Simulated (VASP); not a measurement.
Calculation: PBE GGA + U (Dudarev), VASP's PBE PAW potentials (set 64) (plane waves; VASP 6.6.1).

Input for VASP

KPOINTS:
```
Automatic
0
gamma
 13 13 13
0 0 0
```

**POSCAR**
```
TiN
1
    0.0000000000     2.1200000000     2.1200000000
    2.1200000000     0.0000000000     2.1200000000
    2.1200000000     2.1200000000     0.0000000000
Ti N
1 1
Direct
  0.0000000000   0.0000000000   0.0000000000
  0.5000000000   0.5000000000   0.5000000000
```

**INCAR**
```
! general
SYSTEM   =TiN
PREC     =Accurate
ENCUT    =520
LREAL    =F
LASPH    =T

! electronic loop
EDIFF    =1E-6
NELM     =100
ALGO     =Normal
LMAXMIX  =4

! smearing
ISMEAR   =1
SIGMA    =0.1

! functional
GGA      =PE

! DFT+U
LDAU     =T
LDAUTYPE =2
LDAUL    =2 -1
LDAUU    =5.0 0
LDAUJ    =0 0
LDAUPRINT=1

! ions
ISIF     =2

! output
LWAVE    =F
LCHARG   =F
LORBIT   =10
```

POTCAR, in this order: Ti_sv N (PBE.64 set). Program: vasp_std.

The run wrote:

File OSZICAR:
```
       N       E                     dE             d eps       ncg     rms          rms(c)
DAV:   1     0.147973612972E+03    0.14797E+03   -0.90712E+03  2016   0.170E+03
DAV:   2    -0.842608062438E+01   -0.15640E+03   -0.15043E+03  2148   0.422E+02
DAV:   3    -0.212774169059E+02   -0.12851E+02   -0.12490E+02  2436   0.117E+02
DAV:   4    -0.219206516503E+02   -0.64323E+00   -0.64178E+00  2820   0.252E+01
DAV:   5    -0.219402655518E+02   -0.19614E-01   -0.19614E-01  2568   0.374E+00    0.183E+01
DAV:   6    -0.158570795284E+02    0.60832E+01   -0.32958E+01  2516   0.750E+01    0.593E+00
DAV:   7    -0.157858158562E+02    0.71264E-01   -0.22491E+00  2248   0.186E+01    0.421E+00
DAV:   8    -0.158161929366E+02   -0.30377E-01   -0.83749E-01  2112   0.118E+01    0.318E+00
DAV:   9    -0.157670461343E+02    0.49147E-01   -0.11862E-01  2192   0.508E+00    0.112E+00
DAV:  10    -0.157624608133E+02    0.45853E-02   -0.78313E-02  2168   0.419E+00    0.529E-01
DAV:  11    -0.157605421039E+02    0.19187E-02   -0.80469E-03  2212   0.149E+00    0.974E-02
DAV:  12    -0.157604854535E+02    0.56650E-04   -0.40415E-04  3128   0.285E-01    0.227E-02
DAV:  13    -0.157604879423E+02   -0.24888E-05   -0.24500E-05  2276   0.551E-02    0.926E-03
DAV:  14    -0.157604873564E+02    0.58595E-06   -0.80437E-06  2184   0.431E-02
   1 F= -.15760487E+02 E0= -.15760497E+02  d E =0.280550E-04
```

**OUTCAR**
```
------------------------ aborting loop because EDIFF is reached ----------------------------------------
  FORCE on cell =-STRESS in cart. coord.  units (eV):
  Direction    XX          YY          ZZ          XY          YZ          ZX
  --------------------------------------------------------------------------------------
  Total        2.0730630      2.0730630      2.0730630     -0.0000000     -0.0000000      0.0000000
  in kB      174.2952295    174.2952295    174.2952295     -0.0000000     -0.0000000      0.0000000
  external PRESSURE =     174.2952295 kB  Pullay stress =       0.0000000 kB
  volume of cell :       19.06
      direct lattice vectors                 reciprocal lattice vectors
     0.000000000  2.120000000  2.120000000    -0.235849057  0.235849057  0.235849057
     2.120000000  0.000000000  2.120000000     0.235849057 -0.235849057  0.235849057
     2.120000000  2.120000000  0.000000000     0.235849057  0.235849057 -0.235849057
 POSITION                                       TOTAL-FORCE (eV/Angst)
 -----------------------------------------------------------------------------------
      0.00000      0.00000      0.00000        -0.000000      0.000000      0.000000
      2.12000      2.12000      2.12000         0.000000      0.000000      0.000000
 -----------------------------------------------------------------------------------
    total drift:                                0.000000     -0.000000     -0.000000
  FREE ENERGIE OF THE ION-ELECTRON SYSTEM (eV)
  ---------------------------------------------------
  free  energy   TOTEN  =       -15.7604873564 eV

  energy  without entropy=      -15.7605154114  energy(sigma->0) =      -15.76049671

 total charge

# of ion       s       p       d       tot
------------------------------------------
    1        2.197   6.250   1.810  10.256
    2        1.243   2.552   0.000   3.795
--------------------------------------------------
tot          3.440   8.801   1.810  14.051
```
(Selected blocks of OUTCAR.)

### OUTCAR
```
 val. band max:       12.3163372677   @ k =  -0.3846   0.3846   0.1538

 cond. band min:      12.3861831436   @ k =   0.1538   0.0000   0.0000


 Fermi energy:        12.3242125245

 k-point     1 :       0.0000    0.0000    0.0000
  band No.  band energies     occupation
      1     -47.0655      2.00000
      2     -23.0092      2.00000
      3     -23.0092      2.00000
      4     -23.0092      2.00000
      5      -5.3850      2.00000
      6       9.7887      2.00000
      7       9.7887      2.00000
      8       9.7887      2.00000
      9      11.7680      2.00000
     10      11.7680      2.00000
     11      11.7680      2.00000
     12      12.9849     -0.00000

 k-point     2 :       0.0769    0.0000    0.0000
  band No.  band energies     occupation
      1     -47.0602      2.00000
      2     -23.0456      2.00000
      3     -23.0123      2.00000
      4     -23.0123      2.00000
      5      -5.2692      2.00000
      6       9.2000      2.00000
      7       9.4000      2.00000
      8       9.4000      2.00000
      9      11.9234      2.00000
     10      11.9234      2.00000
     11      12.0100      2.00008
     12      13.4152     -0.00000

 k-point     3 :       0.1538    0.0000    0.0000
  band No.  band energies     occupation
      1     -47.0455      2.00000
      2     -23.1454      2.00000
      3     -23.0210      2.00000
      4     -23.0210      2.00000
      5      -4.9380      2.00000
      6       7.9870      2.00000
      7       8.6472      2.00000
      8       8.6472      2.00000
      9      12.2671      1.81323
     10      12.2671      1.81323
     11      12.3862      0.14268
     12      14.3895      0.00000

 k-point     4 :       0.2308    0.0000    0.0000
  band No.  band energies     occupation
      1     -47.0248      2.00000
      2     -23.2836      2.00000
      3     -23.0333      2.00000
      4     -23.0333      2.00000
      5      -4.4385      2.00000
      6       6.6419      2.00000
...
```

The compound is TiN in the rock salt structure. The cell was not relaxed at this level. The run is one of a series of settings (LDAU = .TRUE., LDAUJ = 0 0, LDAUL = 2 -1, LDAUTYPE = 2, LDAUU = 5.0 0 against the base run), some of them coarse on purpose. The electron count is odd and the run is not spin-polarised, which forces a metal.
